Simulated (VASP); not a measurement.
# MgSc (P6_3/mmc) in VASP: single point with PBEsol

Aim: the single point of MgSc with PBEsol.

All numbers are computed with VASP 6.6.1; they aren't measurements. Logs are shortened: lines on timing, memory, paths and dates and some standing lists are left out, and cuts for length are marked.

### 1 The cell of the first run

The structure is hexagonal, space group P6_3/mmc (No. 194). The conventional cell has a = 5.108 Å, b = 5.108 Å, c = 5.851 Å, α = 90.00°, β = 90.00°, γ = 120.00°. Within 3.9 Å of Mg (site symmetry -6m2) lie 5 Sc at 2.93 to 2.95 Å. Within 3.9 Å of Sc (site symmetry -6m2) lie 5 Mg at 2.93 to 2.95 Å.

### 2 Single point, PBEsol

Contents of INCAR:

```
PREC = Accurate
ENCUT = 520
EDIFF = 1E-6
ISMEAR = -1
SIGMA = 0.1
LREAL = F
LASPH = T
NELM = 80
ALGO = Normal
ISIF = 2
LWAVE = F
LCHARG = F
GGA = PS
NBANDS = 21
```

Contents of KPOINTS:

```
Automatic mesh
0
Gamma
  7 7 4
```

Contents of POSCAR:

```
MgSc
1.0
    5.1080300400      0.0000000000      0.0000000000
   -2.5540150200      4.4236837779      0.0000000000
    0.0000000000      0.0000000000      5.8513566191
Mg Sc
2 2
Direct
    0.3333333333      0.6666666667     -0.0625001157
    0.6666666667      0.3333333333      0.4374998843
    0.3333333333      0.6666666667      0.4375001157
    0.6666666667      0.3333333333      0.9375001157
```

Potentials or basis: VASP PAW PBE potentials, release 64 (Mg, Sc_sv).

Run with:

```sh
$ cat potpaw_PBE.64/Mg/POTCAR potpaw_PBE.64/Sc_sv/POTCAR > POTCAR
$ mpirun -np 1 vasp_std > vasp.out
```

OUTCAR:

```text
PREC = Accurate
   ENCUT = 520
   EDIFF = 1E-6
   ISMEAR = -1
   LREAL = F
   LASPH = T
   NELM = 80
   ISIF = 2
   GGA = PS

 ion  position               nearest neighbor table
   1  0.333  0.667  0.937-   3 2.93   3 2.93   4 2.95   4 2.95   4 2.95
   2  0.667  0.333  0.437-   4 2.93   4 2.93   3 2.95   3 2.95   3 2.95
   3  0.333  0.667  0.438-   1 2.93   1 2.93   2 2.95   2 2.95   2 2.95
   4  0.667  0.333  0.938-   2 2.93   2 2.93   1 2.95   1 2.95   1 2.95

  LATTYP: Found a hexagonal cell.
 ALAT       =     5.1080300400
 C/A-ratio  =     1.1455211840

  Lattice vectors:

 A1 = (   5.1080300400,   0.0000000000,   0.0000000000)
 A2 = (  -2.5540150200,   4.4236837779,   0.0000000000)
 A3 = (   0.0000000000,   0.0000000000,   5.8513566191)

Analysis of symmetry for initial positions (statically):
=====================================================================
 Subroutine PRICEL returns:
 Original cell was already a primitive cell.

 Routine SETGRP: Setting up the symmetry group for a
 hexagonal supercell.

 Subroutine GETGRP returns: Found 24 space group operations
 (whereof  6 operations were pure point group operations)
 out of a pool of 24 trial point group operations.

The static configuration has the point symmetry C_3v.
 The point group associated with its full space group is D_6h.

Analysis of symmetry for dynamics (positions and initial velocities):
=====================================================================
 Subroutine PRICEL returns:
 Original cell was already a primitive cell.

 Routine SETGRP: Setting up the symmetry group for a
 hexagonal supercell.

 Subroutine GETGRP returns: Found 24 space group operations
 (whereof  6 operations were pure point group operations)
 out of a pool of 24 trial point group operations.

The dynamic configuration has the point symmetry C_3v.
 The point group associated with its full space group is D_6h.

 Subroutine INISYM returns: Found 24 space group operations
 (whereof  6 operations are pure point group operations),
 and found     1 'primitive' translations

----------------------------------------------------------------------------------------

                                     Primitive cell

  volume of cell :     132.2191

  direct lattice vectors                    reciprocal lattice vectors
     5.108030040  0.000000000  0.000000000     0.195770188  0.113027971  0.000000000
    -2.554015020  4.423683778  0.000000000     0.000000000  0.226055941  0.000000000
     0.000000000  0.000000000  5.851356619     0.000000000  0.000000000  0.170900539

  length of vectors
     5.108030040  5.108030040  5.851356619     0.226055941  0.226055941  0.170900539

  position of ions in fractional coordinates (direct lattice)
     0.333333333  0.666666667  0.937499884
     0.666666667  0.333333333  0.437499884
     0.333333333  0.666666667  0.437500116
     0.666666667  0.333333333  0.937500116

  ion indices of the primitive-cell ions
   primitive index   ion index
                 1           1
                 2           2
                 3           3
                 4           4

----------------------------------------------------------------------------------------

 KPOINTS: Automatic mesh

Automatic generation of k-mesh.
 Grid dimensions read from file:
 generate k-points for:    7    7    4

 Generating k-lattice:

  Cartesian coordinates                     Fractional coordinates (reciprocal lattice)
     0.027967170  0.016146853  0.000000000     0.142857143  0.000000000  0.000000000
     0.000000000  0.032293706  0.000000000     0.000000000  0.142857143  0.000000000
     0.000000000  0.000000000  0.042725135     0.000000000  0.000000000  0.250000000

  Length of vectors
     0.032293706  0.032293706  0.042725135

  Shift w.r.t. Gamma in fractional coordinates (k-lattice)
     0.000000000  0.000000000  0.000000000

 Subroutine IBZKPT returns following result:
 ===========================================

 Found     24 irreducible k-points:

 Following reciprocal coordinates:
            Coordinates               Weight
  0.000000  0.000000  0.000000      1.000000
  0.142857  0.000000  0.000000      6.000000
  0.285714 -0.000000  0.000000      6.000000
  0.428571 -0.000000  0.000000      6.000000
  0.142857  0.142857  0.000000      6.000000
  0.285714  0.142857  0.000000     12.000000
[... 16 lines left out ...]
  0.428571  0.142857  0.500000      6.000000
  0.285714  0.285714  0.500000      6.000000
   k-points           NKPTS =     24   k-points in BZ     NKDIM =     24   number of bands    NBANDS=     21
   number of dos      NEDOS =    301   number of ions     NIONS =      4
   total plane-waves  NPLWV =  76800
   dimension x,y,z NGX =    40 NGY =   40 NGZ =   48
   dimension x,y,z NGXF=    80 NGYF=   80 NGZF=   96
   ions per type =               2   2
   NGX,Y,Z   is equivalent  to a cutoff of  13.02, 13.02, 13.64 a.u.
   NGXF,Y,Z  is equivalent  to a cutoff of  26.04, 26.04, 27.28 a.u.
 SYSTEM =  unknown system
   PREC   = accura    normal or accurate (medium, high low for compatibility)
   ISTART =      0    job   : 0-new  1-cont  2-samecut
   ICHARG =      2    charge: 1-file 2-atom 10-const
   ISPIN  =      1    spin polarized calculation?
   LNONCOLLINEAR =      F non collinear calculations
   LSORBIT =      F    spin-orbit coupling
   LASPH  =      T    aspherical Exc in radial PAW
   ENCUT  =  520.0 eV  38.22 Ry    6.18 a.u.   9.50  9.50 10.88*2*pi/ulx,y,z
   NELM   =     80;   NELMIN=  2; NELMDL= -5     # of ELM steps
   EDIFF  = 0.1E-05   stopping-criterion for ELM
   LREAL  =      F    real-space projection
   EDIFFG = 0.1E-04   stopping-criterion for IOM
   NSW    =      0    number of steps for IOM
   IBRION =     -1    ionic relax: 0-MD 1-quasi-New 2-CG
   NFREE  =      0    steps in history (QN), initial steepest desc. (CG)
   ISIF   =      2    stress and relaxation
   ISYM   =      2    0-nonsym 1-usesym 2-fastsym
   POTIM  = 0.5000    time-step for ionic-motion
   TEBEG  =    0.0;   TEEND  =   0.0 temperature during run
   PSTRESS=    0.0 pullay stress
   NELECT =      26.0000    total number of electrons
   NUPDOWN=      -1.0000    fix difference up-down
   EMIN   =  10.00;   EMAX   =-10.00  energy-range for DOS
   EFERMI =   0.00;   METHOD = LEGACY
   ISMEAR =    -1;   SIGMA  =   0.10  broadening in eV -4-tet -1-fermi 0-gaus
   EFERMI_NEDOS =   21; number of points for ismear=-14 and -15
   IALGO  =     38    algorithm
   IMIX   =      4    mixing-type and parameters
     AMIX     =   0.40;   BMIX     =  1.00
     AMIX_MAG =   1.60;   BMIX_MAG =  1.00
  volume/ion in A,a.u.               =      33.05       223.06
  Fermi-wavevector in a.u.,A,eV,Ry     =   0.951995  1.799009 12.330880  0.906294
  Thomas-Fermi vector in A             =   2.080517
   LORBIT       =      0    0 simple, 1 ext, 2 COOP (PROOUT), +10 PAW based schemes
   GGA     = PS    functional components
   LHFCALC =     F    Hartree Fock is set to
   AEXX    =    0.0000 exact exchange contribution
   IVDW    =     0    specifies the selected vdW correction
   LEPSILON=     F    determine dielectric tensor
   LRPA    =     F    only Hartree local field effects (RPA)
 non-spin polarized calculation
  energy-cutoff  :      520.00
  volume of cell :      132.22
 maximum number of plane-waves:      3621
 NGX is ok and might be reduce to    40
   NGX = 19   NGY = 19   NGZ = 21

 number of electron      26.0000000 magnetization

 Free energy of the ion-electron system (eV)
  ---------------------------------------------------
  ext. energy  EPLUGINS =         0.00000000
  ---------------------------------------------------
  free energy    TOTEN  =       -12.63241501 eV

  energy without entropy =      -12.35112381  energy(sigma->0) =      -12.49176941

 E-fermi :   1.1966     XC(G=0):  -7.9786

 val. band max:        1.1922645011   @ k =   0.0000   0.0000   0.2500
 cond. band min:       1.2064224548   @ k =   0.1429   0.0000   0.2500
 fundamental gap:      0.0141579537
 Fermi energy:         1.1966077581

 k-point     1 :       0.0000    0.0000    0.0000
  band No.  band energies     occupation
      1     -48.8824      2.00000
      2     -48.8802      2.00000
      3     -27.6215      2.00000
      4     -27.6215      2.00000
      5     -27.6120      2.00000
      6     -27.6120      2.00000
[... 13 lines left out ...]
     20       2.8239      0.00000
     21       3.4570      0.00000

 k-point     2 :       0.1429    0.0000    0.0000
  band No.  band energies     occupation
      1     -48.8823      2.00000
      2     -48.8803      2.00000
      3     -27.6218      2.00000
      4     -27.6215      2.00000
      5     -27.6126      2.00000
      6     -27.6118      2.00000
[... 13 lines left out ...]
     20       2.9754      0.00000
     21       3.3321      0.00000

 k-point     3 :       0.2857   -0.0000    0.0000
  band No.  band energies     occupation
      1     -48.8820      2.00000
      2     -48.8806      2.00000
      3     -27.6225      2.00000
      4     -27.6215      2.00000
      5     -27.6141      2.00000
      6     -27.6114      2.00000
[... 13 lines left out ...]
     20       2.9882      0.00000
     21       3.3609      0.00000
[... 457 lines left out ...]
 k-point    23 :       0.4286    0.1429    0.5000
  band No.  band energies     occupation
      1     -48.8812      2.00000
      2     -48.8812      2.00000
      3     -27.6196      2.00000
      4     -27.6196      2.00000
      5     -27.6174      2.00000
      6     -27.6174      2.00000
[... 13 lines left out ...]
     20       2.6708      0.00000
     21       3.2433      0.00000

 k-point    24 :       0.2857    0.2857    0.5000
  band No.  band energies     occupation
      1     -48.8812      2.00000
      2     -48.8812      2.00000
      3     -27.6194      2.00000
      4     -27.6194      2.00000
      5     -27.6176      2.00000
      6     -27.6176      2.00000
[... 13 lines left out ...]
     20       2.8287      0.00000
     21       3.2524      0.00000

------------------------ aborting loop because EDIFF is reached ----------------------------------------

  FORCE on cell =-STRESS in cart. coord.  units (eV):
  Direction    XX          YY          ZZ          XY          YZ          ZX
  --------------------------------------------------------------------------------------
  -------------------------------------------------------------------------------------
  Total        0.0169720      0.0169720      0.0266598      0.0000000      0.0000000      0.0000000
  in kB        0.2056595      0.2056595      0.3230533      0.0000000      0.0000000      0.0000000
  external PRESSURE =       0.2447907 kB  Pullay stress =       0.0000000 kB

 VOLUME and BASIS-vectors are now :
 -----------------------------------------------------------------------------
  energy-cutoff  :      520.00
  volume of cell :      132.22
      direct lattice vectors                 reciprocal lattice vectors
     5.108030040  0.000000000  0.000000000     0.195770188  0.113027971  0.000000000
    -2.554015020  4.423683778  0.000000000     0.000000000  0.226055941  0.000000000
     0.000000000  0.000000000  5.851356619     0.000000000  0.000000000  0.170900539

 POSITION                                       TOTAL-FORCE (eV/Angst)
 -----------------------------------------------------------------------------------
     -0.00000      2.94912      5.48565         0.000000      0.000000      0.000000
      2.55402      1.47456      2.55997         0.000000      0.000000      0.000000
     -0.00000      2.94912      2.55997         0.000000     -0.000000      0.000000
      2.55402      1.47456      5.48565        -0.000000      0.000000      0.000000
 -----------------------------------------------------------------------------------
    total drift:                               -0.000000      0.000000     -0.003243

  FREE ENERGIE OF THE ION-ELECTRON SYSTEM (eV)
  ---------------------------------------------------
  free  energy   TOTEN  =       -12.6324150059 eV

  energy  without entropy=      -12.3511238085  energy(sigma->0) =      -12.49176941
```

It took 85 s on 1 thread of AMD EPYC 7R13 (Zen 3), shared host; peak memory 0.25 GiB.

What came out:

- Free energy: -12.6324 eV
- Pressure: 0.0 GPa
- Band gap on the k mesh: zero (band 13 reaches 1.35 eV, above the bottom of band 14 at 0.70 eV)

Caveat: the PAW data sets were made with another functional, which shifts forces and pressure a little.
